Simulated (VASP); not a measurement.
A run of VASP 6.6.1 is set up as follows.

File INCAR:

```
SYSTEM = HfBeTe
  AGGAC = 0.0
  ALGO = Normal
  EDIFF = 1E-6
  EDIFFG = -0.02
  ENCUT = 680
  GGA = OR
  IBRION = 2
  ISIF = 3
  ISMEAR = 1
  LASPH = .True.
  LCHARG = .False.
  LREAL = .False.
  LUSE_VDW = .True.
  LWAVE = .False.
  NELM = 80
  NSW = 40
  PREC = Accurate
  SIGMA = 0.1
```

KPOINTS

```
k-points
0
Gamma
  8 8 7
  0 0 0
```

POSCAR

```
HfBeTe
3.9911
    0.999998446544      0.000000000000      0.000000000000
   -0.499999223272      0.866024058530      0.000000000000
    0.000000000000      0.000000000000      1.048800255569
Hf Be Te
1 1 1
Direct
    0.6666666700      0.3333333300      0.0000000000
    0.0000000000      0.0000000000      0.5000000000
    0.3333333300      0.6666666700      0.5000000000
```

Potentials or basis: VASP PAW PBE potentials, release 64 (Hf_sv_GW, Be_sv_GW, Te_GW).

The run is started by

```console
$ cat potpaw_PBE.64/Hf_sv_GW/POTCAR potpaw_PBE.64/Be_sv_GW/POTCAR potpaw_PBE.64/Te_GW/POTCAR > POTCAR
$ mpirun -np 1 vasp_std > vasp.out
```

(1) Estimate the relaxed cell.

(2) What does it give for the band gap on the k mesh?

(3) What does it give for the space group after relaxing (to 0.05 Å)?

(4) What does it give for the relaxed volume?

Results:

(1) a = 4.347 Å, b = 4.347 Å, c = 3.471 Å, α = 90.00°, β = 90.00°, γ = 120.00°.

(2) none (metal or under the smearing width).

(3) P-6m2 (No. 187).

(4) 18.94 Å³/atom.

Caveat: the PAW data sets were made with another functional, which shifts forces and pressure a little.

Timing: the optPBE-vdW cell relaxation behind this (3 atoms in its input) took 11 min on one MPI rank of Intel Xeon 6975P-C (Granite Rapids). The host was shared, so the time is rough.
